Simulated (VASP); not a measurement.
These are PBE GGA, VASP's PBE PAW potentials (set 64) (plane waves; VASP 6.6.1) values and carry that method's errors.

VASP input:

INCAR:
```
# general
SYSTEM  = Rb
PREC    = Accurate
ENCUT   = 400
LREAL   = .FALSE.
LASPH   = .TRUE.

# electronic loop
EDIFF   = 1E-6
NELM    = 100
ALGO    = Normal
LMAXMIX = 4

# smearing
ISMEAR  = 1
SIGMA   = 0.1

# functional
GGA     = PE

# ions
ISIF    = 2

# output
LWAVE   = .FALSE.
LCHARG  = .FALSE.
```

### KPOINTS
```
Automatic mesh
0
G
  7 7 7
```

**POSCAR**
```
Rb
4.9909040
 -0.5773503157   0.5773503157   0.5773503157
  0.5773503157  -0.5773503157   0.5773503157
  0.5773503157   0.5773503157  -0.5773503157
Rb
1
Cart
  0.0000000000   0.0000000000   0.0000000000
```

POTCAR, in this order: Rb_sv (PBE.64 set). Program: vasp_std.

Output of the run:

### OSZICAR
```
       N       E                     dE             d eps       ncg     rms          rms(c)
DAV:   1     0.391781165606E+02    0.39178E+02   -0.29018E+03   320   0.663E+02
DAV:   2     0.134394080095E+01   -0.37834E+02   -0.37435E+02   368   0.126E+02
DAV:   3    -0.849095886474E+00   -0.21930E+01   -0.21931E+01   408   0.343E+01
DAV:   4    -0.933396280342E+00   -0.84300E-01   -0.83968E-01   544   0.552E+00
DAV:   5    -0.933829067662E+00   -0.43279E-03   -0.43279E-03   480   0.326E-01    0.107E+00
DAV:   6    -0.934638259428E+00   -0.80919E-03   -0.16729E-03   512   0.280E-01    0.641E-01
DAV:   7    -0.935684873298E+00   -0.10466E-02   -0.32325E-03   408   0.388E-01    0.432E-02
DAV:   8    -0.935810006148E+00   -0.12513E-03   -0.12997E-04   488   0.105E-01    0.154E-02
DAV:   9    -0.935817130464E+00   -0.71243E-05   -0.57573E-06   488   0.203E-02    0.469E-03
DAV:  10    -0.935816932804E+00    0.19766E-06   -0.21635E-06   432   0.937E-03
   1 F= -.93581693E+00 E0= -.93579332E+00  d E =-.708402E-04
```

OUTCAR:
```
------------------------ aborting loop because EDIFF is reached ----------------------------------------
  FORCE on cell =-STRESS in cart. coord.  units (eV):
  Direction    XX          YY          ZZ          XY          YZ          ZX
  --------------------------------------------------------------------------------------
  Total       -0.0806293     -0.0806293     -0.0806293     -0.0000000      0.0000000      0.0000000
  in kB       -1.3498564     -1.3498564     -1.3498564     -0.0000000      0.0000000      0.0000000
  external PRESSURE =      -1.3498564 kB  Pullay stress =       0.0000000 kB
  volume of cell :       95.70
      direct lattice vectors                 reciprocal lattice vectors
    -2.881500000  2.881500000  2.881500000     0.000000000  0.173520736  0.173520736
     2.881500000 -2.881500000  2.881500000     0.173520736  0.000000000  0.173520736
     2.881500000  2.881500000 -2.881500000     0.173520736  0.173520736  0.000000000
 POSITION                                       TOTAL-FORCE (eV/Angst)
 -----------------------------------------------------------------------------------
      0.00000      0.00000      0.00000         0.000000      0.000000      0.000000
 -----------------------------------------------------------------------------------
    total drift:                               -0.000000     -0.000000      0.000000
  FREE ENERGIE OF THE ION-ELECTRON SYSTEM (eV)
  ---------------------------------------------------
  free  energy   TOTEN  =        -0.9358169328 eV

  energy  without entropy=       -0.9357460926  energy(sigma->0) =       -0.93579332
```
(Selected blocks of OUTCAR.)

### OUTCAR
```
 val. band max:       -0.1538495957   @ k =  -0.2857   0.4286   0.1429

 cond. band min:       0.0014518142   @ k =  -0.4286   0.4286   0.1429


 Fermi energy:        -0.1146344706

 k-point     1 :       0.0000    0.0000    0.0000
  band No.  band energies     occupation
      1     -29.0292      2.00000
      2     -13.0758      2.00000
      3     -13.0758      2.00000
      4     -13.0758      2.00000
      5      -2.0029      2.00000
      6       3.5338      0.00000
      7       3.5338      0.00000
      8       3.5338      0.00000

 k-point     2 :       0.1429    0.0000    0.0000
  band No.  band energies     occupation
      1     -29.0285      2.00000
      2     -13.0911      2.00000
      3     -13.0809      2.00000
      4     -13.0758      2.00000
      5      -1.7744      2.00000
      6       3.1126      0.00000
      7       3.2452      0.00000
      8       3.7407      0.00000

 k-point     3 :       0.2857    0.0000    0.0000
  band No.  band energies     occupation
      1     -29.0272      2.00000
      2     -13.1250      2.00000
      3     -13.0924      2.00000
      4     -13.0757      2.00000
      5      -1.1283      2.00000
      6       2.0691      0.00000
      7       2.7874      0.00000
      8       4.2827      0.00000

 k-point     4 :       0.4286    0.0000    0.0000
  band No.  band energies     occupation
      1     -29.0261      2.00000
      2     -13.1518      2.00000
      3     -13.1015      2.00000
      4     -13.0757      2.00000
      5      -0.1983      1.99749
      6       1.0078     -0.00000
      7       2.5127      0.00000
      8       4.1116      0.00000

 k-point     5 :       0.1429    0.1429    0.0000
  band No.  band energies     occupation
      1     -29.0275      2.00000
      2     -13.1144      2.00000
      3     -13.0869      2.00000
      4     -13.0794      2.00000
      5      -1.3357      2.00000
      6       2.4986      0.00000
      7       2.7520      0.00000
...
```

The compound is Rb in the bcc structure. The cell was not relaxed at this level. Rb is a metal: the apparent gap between the listed valence band maximum and conduction band minimum is an artefact of the coarse 7 × 7 × 7 mesh, which samples the band crossing the Fermi level at only a few points.
